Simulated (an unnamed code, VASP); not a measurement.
# GaAs: VASP beside the unnamed code, part 2 of 2

One calculation is typed for both programs; each brings its own data sets. How far apart do they land? The cell is generated by rule, not measured, and may not be a known phase. Of the first pair: The structure shown is the start of the unnamed-code relaxation below; VASP solves that cell, so the two are compared at the walk's first step.

VASP 6.6.1 and the unnamed code.

So far: The structure; the unnamed code: relaxation, r2SCAN; VASP: single point, r2SCAN, start cell, pair 1.

## 3. VASP: single point, r2SCAN, start cell, pair 1 (continued)

Level of this step: r2SCAN; plane waves and PAW (Ga_d, As); invented cell (VASP).

Numbers of over 12 decimals in the logs are rounded to 6 here.

OUTCAR, selected parts (step 3):

```text
ion  position               nearest neighbor table
   1  0.000  0.000  0.000-   4 2.43   6 2.56   6 2.56   6 2.56
   2  0.333  0.667  0.333-   5 2.43   4 2.56   4 2.56   4 2.56
   3  0.667  0.333  0.667-   6 2.43   5 2.56   5 2.56   5 2.56
   4  0.000  0.000  0.250-   1 2.43   2 2.56   2 2.56   2 2.56
   5  0.333  0.667  0.583-   2 2.43   3 2.56   3 2.56   3 2.56
   6  0.667  0.333  0.917-   3 2.43   1 2.56   1 2.56   1 2.56

  LATTYP: Found a hexagonal cell.
 ALAT       =     4.2140000000
 C/A-ratio  =     2.3031067869

 Subroutine GETGRP returns: Found  6 space group operations
 (whereof  6 operations were pure point group operations)

The static configuration has the point symmetry C_3v.

 Found     24 irreducible k-points:

   k-points           NKPTS =     24   k-points in BZ     NKDIM =     24   number of bands    NBANDS=     33

   dimension x,y,z NGX =    30 NGY =   30 NGZ =   70
   dimension x,y,z NGXF=    60 NGYF=   60 NGZF=  140

   ENCUT  =  440.0 eV  32.34 Ry    5.69 a.u.   7.21  7.21 16.60*2*pi/ulx,y,z

   NELECT =      54.0000    total number of electrons

 k-points in reciprocal lattice and weights: Automatic mesh
   0.00000000  0.00000000  0.00000000       0.007
   0.16666667 -0.00000000  0.00000000       0.042
   0.33333333 -0.00000000  0.00000000       0.042
   0.50000000  0.00000000  0.00000000       0.021
   0.16666667  0.16666667  0.00000000       0.042
   0.33333333  0.16666667  0.00000000       0.083
   0.33333333  0.33333333  0.00000000       0.014
   0.00000000  0.00000000  0.25000000       0.014
   0.16666667 -0.00000000  0.25000000       0.042
[...]
0.33333333  0.16666667  0.50000000       0.083
   0.33333333  0.33333333  0.50000000       0.014

 average (electrostatic) potential at core
       1 -72.0378       2 -72.0379       3 -72.0379       4 -55.7120       5 -55.7120
       6 -55.7120

 E-fermi :   2.9490

 k-point     1 :       0.0000    0.0000    0.0000
  band No.  band energies     occupation
    ...
     23       1.7630      2.00000
     24       1.7630      2.00000
     25       2.7492      2.00000
     26       2.7863      2.00000
     27       2.7863      2.00000
     28       3.1118      0.00000
     29       3.7362      0.00000
     30       3.7364      0.00000
     31       6.5656      0.00000
     32       6.5656      0.00000
    ...

 k-point     2 :       0.1667   -0.0000    0.0000
  band No.  band energies     occupation
    ...
     23       0.8678      2.00000
     24       1.1045      2.00000
     25       1.8105      2.00000
     26       2.3211      2.00000
     27       2.3874      2.00000
     28       4.7594      0.00000
     29       5.0157      0.00000
     30       5.0238      0.00000
     31       6.9801      0.00000
     32       7.0536      0.00000
    ...

 k-point     3 :       0.3333   -0.0000    0.0000
  band No.  band energies     occupation
    ...
     23       0.4313      2.00000
     24       0.4501      2.00000
     25       1.3801      2.00000
     26       1.4655      2.00000
     27       1.6476      2.00000
     28       4.7642      0.00000
     29       5.1963      0.00000
     30       5.4302      0.00000
     31       5.9203      0.00000
     32       7.7208      0.00000
    ...

  Total       -6.9086128     -6.9086126      0.1474270      0.0000000      0.0000000      0.0000000
  in kB      -74.1605839    -74.1605818      1.5825569      0.0000000      0.0000000      0.0000000
  external PRESSURE =     -48.9128696 kB  Pullay stress =       0.0000000 kB

  energy-cutoff  :      440.00
  volume of cell :      149.25
      direct lattice vectors                 reciprocal lattice vectors
     4.214000000  0.000000000  0.000000000     0.237304224  0.137007660  0.000000000
    -2.107000000  3.649431000  0.000000000     0.000000000  0.274015319  0.000000000
     0.000000000  0.000000000  9.705292000     0.000000000  0.000000000  0.103036570

 POSITION                                       TOTAL-FORCE (eV/Angst)
 -----------------------------------------------------------------------------------
      0.00000      0.00000      0.00000         0.000000      0.000000     -0.416412
     -0.00000      2.43295      3.23510        -0.000000     -0.000000     -0.416412
      2.10700      1.21648      6.47019         0.000000     -0.000000     -0.416412
      0.00000      0.00000      2.42632         0.000000      0.000000      0.416412
     -0.00000      2.43295      5.66142        -0.000000      0.000000      0.416412
      2.10700      1.21648      8.89652        -0.000000      0.000000      0.416412
 -----------------------------------------------------------------------------------
    total drift:                                0.000005      0.000001     -0.001752

  FREE ENERGIE OF THE ION-ELECTRON SYSTEM (eV)
  ---------------------------------------------------
  free  energy   TOTEN  =       -80.7734770623 eV

  energy  without entropy=      -80.7734770623  energy(sigma->0) =      -80.77347706

 total charge
# of ion       s       p       d       tot
------------------------------------------
    1        0.851   0.706   9.983  11.540
    2        0.851   0.706   9.983  11.540
    3        0.851   0.706   9.983  11.540
    4        1.212   1.572   0.026   2.811
    5        1.212   1.572   0.026   2.811
    6        1.212   1.572   0.026   2.811
--------------------------------------------------
tot          6.190   6.835  30.029  43.053

[... 3 further parts left out ...]
```

The PAW data sets were made with PBE, which is usual practice but a small mismatch for other functionals.

## 4. Differences

Known differences besides the potentials themselves: VASP keeps PBE cores, the unnamed code makes them for the functional; fixed occupations in the unnamed code, narrow Gaussian smearing in VASP; the data sets hold 84 valence electrons in the unnamed code (on its default PAW (the set named soft_2) files) and 54 in VASP; the cutoff is 500 eV in the unnamed code and 440 eV in VASP. Total energies have different zeros and are not compared.

Forces (eV/Å; atoms numbered as in POSCAR):

| atom | unnamed code x, y, z | VASP x, y, z |
| --- | --- | --- |
| Ga1 | 0.000, 0.000, -0.410 | 0.000, 0.000, -0.416 |
| Ga2 | 0.000, 0.000, -0.410 | 0.000, 0.000, -0.416 |
| Ga3 | 0.000, 0.000, -0.410 | 0.000, 0.000, -0.416 |
| As4 | 0.000, 0.000, 0.410 | 0.000, 0.000, 0.416 |
| As5 | 0.000, 0.000, 0.410 | 0.000, 0.000, 0.416 |
| As6 | 0.000, 0.000, 0.410 | 0.000, 0.000, 0.416 |

The forces differ by 3.4 meV/Å r.m.s., which is 1.4 % of the r.m.s. force of 0.240 eV/Å (both taken over all components).

## 5. The unnamed code: relaxation, r2SCAN

This run makes the geometry at which the two programs are then compared. The cell compared in this pair holds 147.83 Å³, against 149.25 Å³ for the pair before.

The structure compared here is the end of the unnamed-code relaxation.

This is the run of step 2 again, met here at its other cell.

## 6. VASP: single point, r2SCAN, cell relaxed in part, pair 2

The same cell, functional and mesh now go to VASP, with its own data sets.

INCAR

```
SYSTEM = GaAs
PREC = Accurate
ENCUT = 550
EDIFF = 1E-06
NELM = 120
ISMEAR = 0
SIGMA = 0.01
LREAL = .FALSE.
ALGO = Normal
METAGGA = R2SCAN
LASPH = .TRUE.
NBANDS = 33
LORBIT = 11
LWAVE = .FALSE.
LCHARG = .FALSE.
ISIF = 2
GGA_COMPAT = .FALSE.
EFERMI = MIDGAP
LMIXTAU = .TRUE.
KPAR = 2
```

POSCAR

```
GaAs
1.0
    4.2140000000      0.0000000000      0.0000000000
   -2.1070000000      3.6494310515      0.0000000000
    0.0000000000      0.0000000000      9.6123937682
Ga As
3 3
Direct
    0.0000000000      0.0000000000      0.9971917150
    0.3333333333      0.6666666667      0.3305250484
    0.6666666667      0.3333333333      0.6638583817
    0.0000000000      0.0000000000      0.2528082850
    0.3333333333      0.6666666667      0.5861416183
    0.6666666667      0.3333333333      0.9194749516
```

KPOINTS

```
Automatic mesh
0
Gamma
6 6 4
0 0 0
```

The projector-augmented-wave data sets are Ga_d and As (PBE family, release 64).

Run with:

```bash
$ mpirun -np 2 vasp_std
```

The program printed:

```text
[banner, memory and clock lines left out]
running    2 mpi-ranks, on    1 nodes
[...]
[... a notice as in an earlier step ...]

 LDA part: xc-table for (None), standard interpolation
 POSCAR, INCAR and KPOINTS ok, starting setup
[...]
entering main loop
       N       E                     dE             d eps       ncg     rms          rms(c)
DAV:   1     0.364034952524E+03    0.36403E+03   -0.26810E+04  1648   0.239E+03
DAV:   2    -0.277048936645E+02   -0.39174E+03   -0.38250E+03  1704   0.545E+02
DAV:   3    -0.843228241481E+02   -0.56618E+02   -0.55528E+02  1824   0.158E+02
DAV:   4    -0.871200709831E+02   -0.27972E+01   -0.27869E+01  1950   0.355E+01
[...]
DAV:  20    -0.808099926640E+02   -0.27687E-04   -0.15736E-05  1756   0.271E-02    0.537E-03
DAV:  21    -0.808100091706E+02   -0.16507E-04   -0.88560E-06  1523   0.189E-02    0.166E-03
DAV:  22    -0.808100100056E+02   -0.83498E-06   -0.71852E-07  1046   0.691E-03
   1 F= -.80810010E+02 E0= -.80810010E+02  d E =-.325620-176
```

OUTCAR, selected parts (step 6):

```text
  Total       -6.3278238     -6.3278238      0.0725324      0.0000000      0.0000000      0.0000000
  in kB      -68.5825629    -68.5825629      0.7861246      0.0000000      0.0000000      0.0000000
  external PRESSURE =     -45.4596671 kB  Pullay stress =       0.0000000 kB

 POSITION                                       TOTAL-FORCE (eV/Angst)
 -----------------------------------------------------------------------------------
      0.00000      0.00000      9.58540         0.000000     -0.000000     -0.010089
     -0.00000      2.43295      3.17714         0.000000     -0.000000     -0.010089
      2.10700      1.21648      6.38127         0.000000     -0.000000     -0.010089
      0.00000      0.00000      2.43009        -0.000000      0.000000      0.010089
     -0.00000      2.43295      5.63422        -0.000000     -0.000000      0.010089
      2.10700      1.21648      8.83836        -0.000000      0.000000      0.010089
 -----------------------------------------------------------------------------------
    total drift:                                0.000002      0.000000     -0.009513

  FREE ENERGIE OF THE ION-ELECTRON SYSTEM (eV)
  ---------------------------------------------------
  free  energy   TOTEN  =       -80.8100100056 eV

  energy  without entropy=      -80.8100100056  energy(sigma->0) =      -80.81001001

[... 1 part as in an earlier step ...]

[... 2 further parts left out ...]
[key lines of the parts left out:]
E-fermi :   3.1225
```

The run ends at a pressure of -4.55 GPa, with forces up to 0.010 eV/Å.

## 7. Comparison

What differs besides the data sets and the points named for the pairs above, as far as they apply: the data sets hold 84 valence electrons in the unnamed code (on its default PAW (the set named soft_2) files) and 54 in VASP; the cutoff is 500 eV in the unnamed code and 550 eV in VASP; the unnamed code's pressure holds a Pulay correction, VASP's none. Total energies have different zeros and are not compared.

Both answers:

| quantity | unnamed code | VASP | difference |
| --- | --- | --- | --- |
| pressure (GPa) | -4.59 | -4.55 | -0.04 |
| gap on the k mesh (eV) | 0.399 | 0.399 | +0.001 |

The largest component of a force difference here is 4 meV/Å. A gap on the mesh is an upper bound, since the band edges may lie between its points.

## 8. Outcome

```
r.m.s. force difference (single point, r2SCAN, start cell, pair 1)                   : 1.4 % of the r.m.s. force
difference in gap on the k mesh (single point, r2SCAN, cell relaxed in part, pair 2) : 9.9e-4 eV
```

**Reading.** The r.m.s. force difference is 1.4 % of the r.m.s. force (single point, r2SCAN, start cell, pair 1), within the 3 % picked in this series as the mark of a large difference. The data sets hold unlike numbers of valence electrons (84 in the unnamed code and 54 in VASP), so part of the differences may come from the potentials. How closely two codes agree says nothing of how well the functional describes the real material.

[Lines on the potential files, build, host, timing and source positions are cut from VASP's logs without a mark.]

[Logs are printed without paths, hosts, clocks, repeated set-up lines and the standing remarks that a program may print on its own settings, such as how far it seeks lower states.]

[Hosts, paths, dates, database ids (printed as entryN), source tags and the programs' standing remarks are cut or masked in the printed files.]

[VASP runs that did not converge can be left out without a line of their own.]
